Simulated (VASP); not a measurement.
## LuSb (strained zincblende): a PBE single-point calculation in VASP

INCAR

```
PREC = Accurate
NBANDS = 14
IBRION = -1
ISIF = 2
LREAL = .FALSE.
SIGMA = 0.02
GGA = PE
ENCUT = 520
LASPH = .TRUE.
LCHARG = .FALSE.
NSW = 0
NELM = 120
EDIFF = 1E-7
ISMEAR = -1
LWAVE = .FALSE.
```

KPOINTS

```
KPOINTS created by Atomic Simulation Environment
0
Gamma
6 6 6
0 0 0
```

KPOINTS_OPT

```
special points
6
Reciprocal
0.0000000000 0.0000000000 0.0000000000 1
-0.5000000000 -0.5000000000 0.0000000000 1
-0.3750000000 -0.3750000000 0.2500000000 1
-0.3750000000 0.0000000000 0.3750000000 1
0.0000000000 0.0000000000 0.5000000000 1
-0.5000000000 -0.2500000000 0.2500000000 1
```

POSCAR

```
Lu Sb
 1.0000000000000000
     0.1376237189000000    3.4457663532999998    3.4457663532999998
     3.4457663532999998    0.1376237189000000    3.4457663532999998
     3.4457663532999998    3.4457663532999998    0.1376237189000000
 Lu  Sb
   1   1
Cartesian
  0.0290143163296372  0.0290143163296372  0.0290143163296372
  1.7282747900453628  1.7282747900453628  1.7282747900453623
```

VASP ran with the recommended PBE PAW datasets (14 valence electrons in the cell).

Command

```
mpirun -np 1 vasp_std
```

OSZICAR

```
N       E                     dE             d eps       ncg     rms          rms(c)
DAV:   1     0.422270134936E+02    0.42227E+02   -0.60394E+03  1344   0.906E+02
DAV:   2    -0.805190463141E+01   -0.50279E+02   -0.47034E+02  1526   0.339E+02
DAV:   3    -0.100541862859E+02   -0.20023E+01   -0.19923E+01  1340   0.436E+01
DAV:   4    -0.100768199979E+02   -0.22634E-01   -0.22620E-01  1346   0.391E+00
DAV:   5    -0.100775538991E+02   -0.73390E-03   -0.73388E-03  1308   0.703E-01    0.181E+01
DAV:   6    -0.964237600303E+01    0.43518E+00   -0.63670E-01  1520   0.877E+00    0.115E+01
DAV:   7    -0.962472722364E+01    0.17649E-01   -0.45077E-01  1628   0.763E+00    0.178E+00
DAV:   8    -0.961233322227E+01    0.12394E-01   -0.69665E-02  1558   0.350E+00    0.331E-01
DAV:   9    -0.961250831934E+01   -0.17510E-03   -0.30640E-03  1500   0.574E-01    0.169E-01
DAV:  10    -0.961275630829E+01   -0.24799E-03   -0.44953E-04  1514   0.176E-01    0.714E-02
DAV:  11    -0.961279521982E+01   -0.38912E-04   -0.18675E-04  1462   0.169E-01    0.541E-02
DAV:  12    -0.961279975289E+01   -0.45331E-05   -0.13893E-05  1458   0.275E-02    0.286E-02
DAV:  13    -0.961279890215E+01    0.85074E-06   -0.47024E-06  1472   0.238E-02    0.997E-04
DAV:  14    -0.961279890165E+01    0.50397E-09   -0.52655E-07  1558   0.769E-03
   1 F= -.96127989E+01 E0= -.96127989E+01  d E =-.901509E-11
       N       E                     dE             ncg
DAV:   1     0.272506392638E+03   -0.26901E+04      252
DAV:   2    -0.485654087661E+01   -0.27736E+03      296
DAV:   3    -0.144329724973E+02   -0.95764E+01      234
DAV:   4    -0.145370839503E+02   -0.10411E+00      244
DAV:   5    -0.145421192385E+02   -0.50353E-02      252
DAV:   6    -0.145423127147E+02   -0.19348E-03      252
DAV:   7    -0.145423159318E+02   -0.32171E-05      264
DAV:   8    -0.145423160946E+02   -0.16279E-06      192
DAV:   9    -0.145423161024E+02   -0.77862E-08      168
```

From OUTCAR

```
k-points           NKPTS =     32   k-points in BZ     NKDIM =     32   number of bands    NBANDS=     14

   NELECT =      14.0000    total number of electrons

   dimension x,y,z NGX =    36 NGY =   36 NGZ =   36
   dimension x,y,z NGXF=    72 NGYF=   72 NGZF=   72

  energy-cutoff  :      520.00
  volume of cell :       76.93
      direct lattice vectors                 reciprocal lattice vectors
     0.137623719  3.445766353  3.445766353    -0.154101424  0.148183003  0.148183003
     3.445766353  0.137623719  3.445766353     0.148183003 -0.154101424  0.148183003
     3.445766353  3.445766353  0.137623719     0.148183003  0.148183003 -0.154101424

 k-points in reciprocal lattice and weights: KPOINTS created by Atomic Simulation Env
   0.00000000  0.00000000  0.00000000       0.005
   0.16666667  0.00000000  0.00000000       0.028
   0.33333333  0.00000000 -0.00000000       0.028
   0.50000000  0.00000000 -0.00000000       0.014
   0.16666667  0.16666667  0.00000000       0.028
   0.33333333  0.16666667  0.00000000       0.056
   0.50000000  0.16666667  0.00000000       0.056
  -0.33333333  0.16666667 -0.00000000       0.056
   ...

 E-fermi :   2.3367

 k-point     1 :       0.0000    0.0000    0.0000
  band No.  band energies     occupation
      1     -24.6935      2.00000
      2     -24.6935      2.00000
      3     -24.6855      2.00000
      4      -6.4604      2.00000
      5       1.1489      2.00000
      6       1.4830      2.00000
      7       1.4830      2.00000
      8       4.6007      0.00000
      9       4.9850      0.00000
     10       4.9850      0.00000
     11       8.3759      0.00000
     12       8.4748      0.00000
     13       8.4748      0.00000
     14       8.9700      0.00000

 k-point     2 :       0.1667    0.0000    0.0000
  band No.  band energies     occupation
      1     -24.6990      2.00000
      2     -24.6945      2.00000
      3     -24.6863      2.00000
      4      -6.2891      2.00000
      5       0.8213      2.00000
      6       1.2769      2.00000
      7       1.5254      2.00000
      8       4.8135      0.00000
      9       4.9012      0.00000
     10       5.5013      0.00000
     11       7.1561      0.00000
     12       8.2000      0.00000
     13       8.5190      0.00000
     14       8.8184      0.00000

 k-point     3 :       0.3333    0.0000   -0.0000
  band No.  band energies     occupation
      1     -24.7103      2.00000
      2     -24.6965      2.00000
      3     -24.6878      2.00000
      4      -5.9077      2.00000
      5       0.0093      2.00000
      6       1.4118      2.00000
      7       1.5730      2.00000
      8       4.7738      0.00000
      9       5.0634      0.00000
     10       5.2985      0.00000
     11       6.5598      0.00000
     12       7.1032      0.00000
     13       7.5602      0.00000
     14       9.4092      0.00000

 k-point     4 :       0.5000    0.0000   -0.0000
  band No.  band energies     occupation
      1     -24.7159      2.00000
      2     -24.6975      2.00000
      3     -24.6885      2.00000
      4      -5.6914      2.00000
      5      -0.3248      2.00000
      6       1.4689      2.00000
      7       1.5765      2.00000
      8       4.5647      0.00000
      9       5.1109      0.00000
     10       5.4571      0.00000
     11       6.2481      0.00000
     12       6.6464      0.00000
     13       6.7656      0.00000
     14      10.8587      0.00000

 k-point     5 :       0.1667    0.1667    0.0000
  band No.  band energies     occupation
      1     -24.6987      2.00000
      2     -24.6953      2.00000
      3     -24.6877      2.00000
      4      -6.2369      2.00000
      5       0.6508      2.00000
      6       1.3418      2.00000
      7       1.5575      2.00000
      8       4.4219      0.00000
      9       5.1409      0.00000
     10       5.8277      0.00000
     11       7.1959      0.00000
     12       7.7603      0.00000
     13       7.9006      0.00000
     14       8.7656      0.00000

 k-point     6 :       0.3333    0.1667    0.0000
  band No.  band energies     occupation
      1     -24.7067      2.00000
      2     -24.6977      2.00000
      3     -24.6894      2.00000
      4      -5.9240      2.00000
      5       0.1255      2.00000
      6       1.4014      2.00000
      7       1.5073      2.00000
      8       4.2519      0.00000
      9       5.2198      0.00000
     10       5.5078      0.00000
     11       6.7768      0.00000
     12       7.1041      0.00000
     13       7.8599      0.00000
     14       9.1044      0.00000

 k-point     7 :       0.5000    0.1667    0.0000
  band No.  band energies     occupation
      1     -24.7138      2.00000
      2     -24.7002      2.00000
      3     -24.6899      2.00000
      4      -5.6348      2.00000
      5      -0.1637      2.00000
      6       1.1765      2.00000
      7       1.5357      2.00000
      8       4.3090      0.00000
      9       4.8534      0.00000
     10       5.3301      0.00000
     11       6.3619      0.00000
     12       7.0094      0.00000
     13       7.4147      0.00000
     14      10.1604      0.00000

 k-point     8 :      -0.3333    0.1667   -0.0000
  band No.  band energies     occupation
      1     -24.7129      2.00000
      2     -24.7002      2.00000
      3     -24.6888      2.00000
      4      -5.7006      2.00000
      5      -0.0725      2.00000
      6       1.1248      2.00000
      7       1.5525      2.00000
      8       4.5599      0.00000
      9       4.7591      0.00000
     10       5.3962      0.00000
     11       6.4976      0.00000
     12       7.1966      0.00000
     13       7.3949      0.00000
     14       9.3841      0.00000

 k-point     9 :      -0.1667    0.1667    0.0000
  band No.  band energies     occupation
      1     -24.7057      2.00000
      2     -24.6972      2.00000
      3     -24.6869      2.00000
      4      -6.0402      2.00000
      5       0.3491      2.00000
      6       1.2953      2.00000
      7       1.4930      2.00000
      8       4.5006      0.00000
      9       5.0958      0.00000
     10       6.1111      0.00000
     11       6.5304      0.00000
     12       7.1536      0.00000
     13       8.2439      0.00000
     14       8.7834      0.00000

 k-point    10 :       0.3333    0.3333    0.0000
  band No.  band energies     occupation
      1     -24.7095      2.00000
      2     -24.6991      2.00000
      3     -24.6919      2.00000
      4      -5.7314      2.00000
      5      -0.2070      2.00000
      6       1.5103      2.00000
      7       1.7649      2.00000
      8       3.5834      0.00000
      9       5.1551      0.00000
     10       5.4974      0.00000
     11       6.3916      0.00000
     12       6.4698      0.00000
     13       8.2266      0.00000
     14       9.4183      0.00000

 k-point    11 :       0.5000    0.3333    0.0000
  band No.  band energies     occupation
      1     -24.7129      2.00000
      2     -24.7023      2.00000
      3     -24.6925      2.00000
      4      -5.5091      2.00000
      5      -0.2993      2.00000
      6       1.3484      2.00000
      7       1.6045      2.00000
      8       3.5600      0.00000
      9       4.6498      0.00000
     10       5.4562      0.00000
     11       6.1155      0.00000
     12       6.4012      0.00000
     13       9.0640      0.00000
     14       9.8653      0.00000

 k-point    12 :      -0.3333    0.3333    0.0000
  band No.  band energies     occupation
      1     -24.7124      2.00000
      2     -24.7050      2.00000
      3     -24.6911      2.00000
      4      -5.4955      2.00000
      5       0.0577      2.00000
      6       0.6438      2.00000
      7       1.6161      2.00000
      8       3.8115      0.00000
      9       4.8505      0.00000
     10       5.2340      0.00000
     11       6.4221      0.00000
     12       6.7631      0.00000
     13       8.8583      0.00000
     14       9.2279      0.00000

 k-point    13 :       0.5000    0.5000    0.0000
  band No.  band energies     occupation
      1     -24.7150      2.00000
      2     -24.7009      2.00000
      3     -24.6938      2.00000
      4      -5.4387      2.00000
      5      -0.5408      2.00000
      6       1.6289      2.00000
      7       1.9109      2.00000
      8       3.2850      0.00000
      9       4.2546      0.00000
     10       5.6890      0.00000
     11       5.8077      0.00000
     12       5.8994      0.00000
     13       9.5979      0.00000
     14       9.9603      0.00000

 ...

  Total        0.7463211      0.7463211      0.7463211     -0.1647269     -0.1647269     -0.1647269
  in kB       15.5440657     15.5440657     15.5440657     -3.4308627     -3.4308627     -3.4308627
  external PRESSURE =      15.5440657 kB  Pullay stress =       0.0000000 kB

 POSITION                                       TOTAL-FORCE (eV/Angst)
 -----------------------------------------------------------------------------------
      0.02901      0.02901      0.02901         0.014609      0.014609      0.014609
      1.72827      1.72827      1.72827        -0.014609     -0.014609     -0.014609
 -----------------------------------------------------------------------------------
    total drift:                               -0.000111     -0.000111     -0.000111

  FREE ENERGIE OF THE ION-ELECTRON SYSTEM (eV)
  ---------------------------------------------------
  free  energy   TOTEN  =        -9.6127989016 eV

  energy  without entropy=       -9.6127989016  energy(sigma->0) =       -9.61279890
```

* gap between bands v and c: 1.37 eV
* least direct gap: 1.37 eV
* pressure: 1.6 GPa
* largest force: 0.03 eV/Å

Band v is the last that the valence electrons fill when counted band by band, and c is the next.

The run took about 63 s on one core of a shared host (Intel Xeon Platinum 8488C) and held 0.23 GiB at most.
